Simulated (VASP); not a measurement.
Calculation: r2SCAN meta-GGA, VASP's PBE PAW potentials (set 64) (plane waves; VASP).

VASP input:

### INCAR
```
ISPIN = 2
ISIF = 3   ! ions, shape and volume
NELM = 100   ! most electronic steps
ENCUT = 400
LORBIT = 10
LREAL = .False.   ! projection in real space or not
LMIXTAU = .True.
EDIFF = 1E-6
LCHARG = .False.
SIGMA = 0.1
EDIFFG = -0.01   ! ionic stop
SYSTEM = VSi
LMAXMIX = 4   ! l cut-off of mixed one-centre charges
LWAVE = .False.
ISMEAR = 1   ! Methfessel-Paxton
PREC = Accurate
MAGMOM = -0.2 0.0
LASPH = .True.   ! aspherical one-centre terms
ALGO = Normal
IBRION = 2
NSW = 60   ! most ionic steps
METAGGA = R2SCAN
```

KPOINTS:
```
Automatic mesh
0
Gamma
10 10 10
0 0 0
```

File POSCAR:
```
VSi
1.0
  0.0000000000   2.7558899790   2.7558899790
  2.7558899790   0.0000000000   2.7558899790
  2.7558899790   2.7558899790   0.0000000000
V Si
1 1
Direct
  0.0000000000   0.0000000000   0.0000000000
  0.2500000000   0.2500000000   0.2500000000
```

POTCAR, in this order: V_sv Si (PBE.64 set). Program: vasp_std.

The resulting files:

OUTCAR:
```
 ion  position               nearest neighbor table
   1  0.000  0.000  0.000-   2 2.39   2 2.39   2 2.39   2 2.39
   2  0.250  0.250  0.250-   1 2.39   1 2.39   1 2.39   1 2.39
  LATTYP: Found a face centered cubic cell.
 ALAT       =     5.5117799580
 Subroutine PRICEL returns:
 Original cell was already a primitive cell.
 Subroutine GETGRP returns: Found 24 space group operations
The static configuration has the point symmetry T_d .
The dynamic configuration has the point symmetry T_d .
The overall configuration has the point symmetry T_d .
 Subroutine INISYM returns: Found 24 space group operations
 Subroutine IBZKPT returns following result:
 Found     47 irreducible k-points:

 Following reciprocal coordinates:
            Coordinates               Weight
  0.000000  0.000000  0.000000      1.000000
  0.100000  0.000000  0.000000      8.000000
  0.200000  0.000000  0.000000      8.000000
  0.300000  0.000000  0.000000      8.000000
  0.400000  0.000000  0.000000      8.000000
  0.500000  0.000000  0.000000      4.000000
  0.100000  0.100000  0.000000      6.000000
  0.200000  0.100000  0.000000     24.000000
  0.300000  0.100000  0.000000     24.000000
  0.400000  0.100000  0.000000     24.000000
  0.500000  0.100000  0.000000     24.000000
 -0.400000  0.100000  0.000000     24.000000
 -0.300000  0.100000  0.000000     24.000000
 -0.200000  0.100000  0.000000     24.000000
 -0.100000  0.100000  0.000000     12.000000
  0.200000  0.200000  0.000000      6.000000
  0.300000  0.200000  0.000000     24.000000
  0.400000  0.200000  0.000000     24.000000
  0.500000  0.200000  0.000000     24.000000
 -0.400000  0.200000  0.000000     24.000000
 -0.300000  0.200000  0.000000     24.000000
 -0.200000  0.200000  0.000000     12.000000
  0.300000  0.300000  0.000000      6.000000
...
```

### OSZICAR
```
...
   6 F= -.20869416E+02 E0= -.20869595E+02  d E =0.902793E-02  mag=    -0.0095
       N       E                     dE             d eps       ncg     rms          rms(c)
DAV:   1    -0.208695558102E+02   -0.14030E-03   -0.11078E-03  2476   0.508E-01    0.834E-02
DAV:   2    -0.208695694843E+02   -0.13674E-04   -0.14609E-03  2808   0.396E-01    0.824E-02
DAV:   3    -0.208694840475E+02    0.85437E-04   -0.41754E-04  2780   0.202E-01    0.924E-03
DAV:   4    -0.208694850393E+02   -0.99185E-06   -0.12770E-05  2432   0.260E-02    0.606E-03
DAV:   5    -0.208694857903E+02   -0.75101E-06   -0.23632E-06  2160   0.139E-02
   7 F= -.20869486E+02 E0= -.20869659E+02  d E =0.895843E-02  mag=    -0.0144
       N       E                     dE             d eps       ncg     rms          rms(c)
DAV:   1    -0.208695363024E+02   -0.51263E-04   -0.27961E-04  2512   0.254E-01    0.424E-02
DAV:   2    -0.208695418245E+02   -0.55221E-05   -0.37354E-04  2800   0.200E-01    0.423E-02
DAV:   3    -0.208695196437E+02    0.22181E-04   -0.10666E-04  2776   0.102E-01    0.792E-03
DAV:   4    -0.208695225423E+02   -0.28986E-05   -0.86027E-06  2876   0.190E-02    0.827E-03
DAV:   5    -0.208695232137E+02   -0.67139E-06   -0.39759E-07  1128   0.475E-03
   8 F= -.20869523E+02 E0= -.20869691E+02  d E =0.892101E-02  mag=    -0.0195
       N       E                     dE             d eps       ncg     rms          rms(c)
DAV:   1    -0.208695427477E+02   -0.20205E-04   -0.69199E-05  2500   0.127E-01    0.229E-02
DAV:   2    -0.208695461994E+02   -0.34517E-05   -0.99917E-05  2796   0.103E-01    0.235E-02
DAV:   3    -0.208695410828E+02    0.51166E-05   -0.28412E-05  2732   0.525E-02    0.960E-03
DAV:   4    -0.208695454023E+02   -0.43195E-05   -0.84424E-06  2852   0.181E-02    0.109E-02
DAV:   5    -0.208695406227E+02    0.47796E-05   -0.94441E-06  2676   0.207E-02    0.967E-03
DAV:   6    -0.208695255134E+02    0.15109E-04   -0.19431E-04  2764   0.866E-02    0.571E-03
DAV:   7    -0.208695278195E+02   -0.23061E-05   -0.13165E-05  3264   0.237E-02    0.527E-03
DAV:   8    -0.208695274554E+02    0.36411E-06   -0.33903E-07  1144   0.454E-03
   9 F= -.20869527E+02 E0= -.20869703E+02  d E =0.891677E-02  mag=    -0.0006
       N       E                     dE             d eps       ncg     rms          rms(c)
DAV:   1    -0.208695365077E+02   -0.86882E-05   -0.20947E-05  2608   0.642E-02    0.120E-02
DAV:   2    -0.208695373652E+02   -0.85758E-06   -0.26789E-05  2896   0.533E-02    0.116E-02
DAV:   3    -0.208695354731E+02    0.18921E-05   -0.76553E-06  2812   0.274E-02    0.144E-03
DAV:   4    -0.208695355226E+02   -0.49431E-07   -0.11963E-07  1128   0.283E-03
  10 F= -.20869536E+02 E0= -.20869710E+02  d E =0.890870E-02  mag=    -0.0009
       N       E                     dE             d eps       ncg     rms          rms(c)
DAV:   1    -0.208695394924E+02   -0.40193E-05   -0.41955E-06  2316   0.309E-02    0.531E-03
DAV:   2    -0.208695397896E+02   -0.29712E-06   -0.60567E-06  2724   0.254E-02
  11 F= -.20869540E+02 E0= -.20869714E+02  d E =0.890443E-02  mag=    -0.0010
       N       E                     dE             d eps       ncg     rms          rms(c)
DAV:   1    -0.208695411863E+02   -0.16939E-05   -0.49045E-06  2608   0.286E-02    0.279E-03
DAV:   2    -0.208695412796E+02   -0.93325E-07   -0.11218E-06  1336   0.122E-02
  12 F= -.20869541E+02 E0= -.20869716E+02  d E =0.890294E-02  mag=    -0.0011
       N       E                     dE             d eps       ncg     rms          rms(c)
DAV:   1    -0.208695420829E+02   -0.89664E-06   -0.84750E-07  1128   0.142E-02    0.136E-03
DAV:   2    -0.208695421103E+02   -0.27368E-07   -0.10050E-07  1128   0.429E-03
  13 F= -.20869542E+02 E0= -.20869716E+02  d E =0.890211E-02  mag=    -0.0013
       N       E                     dE             d eps       ncg     rms          rms(c)
DAV:   1    -0.208695425615E+02   -0.47861E-06   -0.12721E-07  1128   0.536E-03    0.101E-03
DAV:   2    -0.208695426034E+02   -0.41864E-07   -0.80209E-08  1128   0.361E-03
  14 F= -.20869543E+02 E0= -.20869717E+02  d E =0.890162E-02  mag=    -0.0014
       N       E                     dE             d eps       ncg     rms          rms(c)
DAV:   1    -0.208695428232E+02   -0.26170E-06   -0.57592E-08  1128   0.350E-03    0.667E-04
DAV:   2    -0.208695428508E+02   -0.27542E-07   -0.30655E-08  1128   0.174E-03
  15 F= -.20869543E+02 E0= -.20869717E+02  d E =0.890137E-02  mag=    -0.0016
       N       E                     dE             d eps       ncg     rms          rms(c)
DAV:   1    -0.208695429666E+02   -0.14336E-06   -0.27918E-08  1128   0.198E-03    0.663E-04
DAV:   2    -0.208695429920E+02   -0.25407E-07   -0.28812E-08  1128   0.140E-03
  16 F= -.20869543E+02 E0= -.20869717E+02  d E =0.890123E-02  mag=    -0.0018
       N       E                     dE             d eps       ncg     rms          rms(c)
DAV:   1    -0.208695430511E+02   -0.84544E-07   -0.19655E-08  1128   0.143E-03    0.696E-04
DAV:   2    -0.208695430733E+02   -0.22178E-07   -0.28461E-08  1128   0.114E-03
  17 F= -.20869543E+02 E0= -.20869717E+02  d E =0.890115E-02  mag=    -0.0020
       N       E                     dE             d eps       ncg     rms          rms(c)
DAV:   1    -0.208695431064E+02   -0.55308E-07   -0.13419E-08  1128   0.104E-03    0.757E-04
DAV:   2    -0.208695431276E+02   -0.21124E-07   -0.32078E-08  1128   0.108E-03
  18 F= -.20869543E+02 E0= -.20869717E+02  d E =0.890109E-02  mag=    -0.0022
       N       E                     dE             d eps       ncg     rms          rms(c)
DAV:   1    -0.208695431405E+02   -0.34025E-07   -0.68597E-09  1128   0.725E-04    0.844E-04
DAV:   2    -0.208695431597E+02   -0.19269E-07   -0.31840E-08  1128   0.109E-03
  19 F= -.20869543E+02 E0= -.20869717E+02  d E =0.890106E-02  mag=    -0.0022
       N       E                     dE             d eps       ncg     rms          rms(c)
DAV:   1    -0.208948797815E+02   -0.25337E-01   -0.37861E-01  2496   0.938E+00    0.155E+00
DAV:   2    -0.208970936662E+02   -0.22139E-02   -0.47016E-01  2776   0.717E+00    0.149E+00
DAV:   3    -0.208700695225E+02    0.27024E-01   -0.14305E-01  2744   0.371E+00    0.158E-01
DAV:   4    -0.208698028737E+02    0.26665E-03   -0.27285E-03  2256   0.450E-01    0.546E-02
DAV:   5    -0.208698962112E+02   -0.93338E-04   -0.32927E-04  2444   0.190E-01    0.402E-02
DAV:   6    -0.208696216828E+02    0.27453E-03   -0.51103E-04  2272   0.199E-01    0.941E-03
DAV:   7    -0.208699551637E+02   -0.33348E-03   -0.22149E-04  2256   0.124E-01    0.327E-03
DAV:   8    -0.208699592289E+02   -0.40652E-05   -0.53515E-06  2652   0.230E-02    0.245E-03
DAV:   9    -0.208699581223E+02    0.11066E-05   -0.78566E-07  1188   0.757E-03    0.194E-03
DAV:  10    -0.208699592973E+02   -0.11750E-05   -0.77178E-07  1216   0.569E-03    0.225E-03
DAV:  11    -0.208699594144E+02   -0.11712E-06   -0.54922E-07  1128   0.672E-03
  20 F= -.20869959E+02 E0= -.20870079E+02  d E =-.416255E-03  mag=    -0.0014
       N       E                     dE             d eps       ncg     rms          rms(c)
DAV:   1    -0.208710014322E+02   -0.10421E-02   -0.15234E-02  2480   0.189E+00    0.313E-01
DAV:   2    -0.208711473071E+02   -0.14587E-03   -0.20359E-02  2824   0.148E+00    0.305E-01
DAV:   3    -0.208699920180E+02    0.11553E-02   -0.56733E-03  2820   0.750E-01    0.293E-02
DAV:   4    -0.208699802107E+02    0.11807E-04   -0.12682E-04  2280   0.844E-02    0.122E-02
DAV:   5    -0.208699862213E+02   -0.60106E-05   -0.15570E-05  2272   0.456E-02    0.805E-03
DAV:   6    -0.208699754379E+02    0.10783E-04   -0.13647E-05  2264   0.321E-02    0.327E-03
DAV:   7    -0.208699857427E+02   -0.10305E-04   -0.72378E-06  2256   0.232E-02    0.171E-03
DAV:   8    -0.208699855142E+02    0.22855E-06   -0.37534E-07  1128   0.458E-03
  21 F= -.20869986E+02 E0= -.20870116E+02  d E =-.442354E-03  mag=    -0.0034
```

File OUTCAR:
```
------------------------ aborting loop because EDIFF is reached ----------------------------------------
  FORCE on cell =-STRESS in cart. coord.  units (eV):
  Direction    XX          YY          ZZ          XY          YZ          ZX
  --------------------------------------------------------------------------------------
  Total        0.0007266      0.0007266      0.0007266      0.0000000      0.0000000      0.0000000
  in kB        0.0279848      0.0279848      0.0279848      0.0000000      0.0000000      0.0000000
  external PRESSURE =       0.0279848 kB  Pullay stress =       0.0000000 kB
  volume of cell :       41.60
      direct lattice vectors                 reciprocal lattice vectors
    -0.000000000  2.750067037  2.750067037    -0.181813750  0.181813750  0.181813750
     2.750067037 -0.000000000  2.750067037     0.181813750 -0.181813750  0.181813750
     2.750067037  2.750067037  0.000000000     0.181813750  0.181813750 -0.181813750
 POSITION                                       TOTAL-FORCE (eV/Angst)
 -----------------------------------------------------------------------------------
      0.00000      0.00000      0.00000         0.000000      0.000000      0.000000
      1.37503      1.37503      1.37503        -0.000000     -0.000000     -0.000000
 -----------------------------------------------------------------------------------
    total drift:                               -0.000001     -0.000001     -0.000001
  FREE ENERGIE OF THE ION-ELECTRON SYSTEM (eV)
  ---------------------------------------------------
  free  energy   TOTEN  =       -20.8699855142 eV

  energy  without entropy=      -20.8703769871  energy(sigma->0) =      -20.87011601

 total charge

# of ion       s       p       d       tot
------------------------------------------
    1        2.275   6.157   3.025  11.457
    2        0.818   0.993   0.000   1.811
--------------------------------------------------
tot          3.093   7.150   3.025  13.268

 magnetization (x)

# of ion       s       p       d       tot
------------------------------------------
    1       -0.000   0.000  -0.004  -0.004
    2        0.000   0.000   0.000   0.000
--------------------------------------------------
tot          0.000   0.000  -0.004  -0.003

 reached required accuracy - stopping structural energy minimisation
```
(Selected blocks of OUTCAR.)

CONTCAR:
```
VSi
   1.00000000000000
    -0.0000000000000000    2.7500670374532570    2.7500670374532570
     2.7500670374532570   -0.0000000000000000    2.7500670374532570
     2.7500670374532570    2.7500670374532570    0.0000000000000000
  V               Si
     1     1
Direct
     0.0000000000000000    0.0000000000000000    0.0000000000000000
     0.2500000000000000    0.2500000000000000    0.2500000000000000
```

The structure was generated: VSi was put into the zinc blende type (F-43m), which need not be its known phase. This run relaxes it. Symmetry was kept, so distortions that lower it aren't found. The start is the result of an earlier pass. The run changed its electronic state on the way: E0 was -20.8786 eV at the first ionic step, but is -20.8701 eV at the end, where almost no moment is left. So the final cell and energy belong to a higher, nearly nonmagnetic state, not to the ground state of this structure, although the run reports convergence. Other starting moments should be compared.
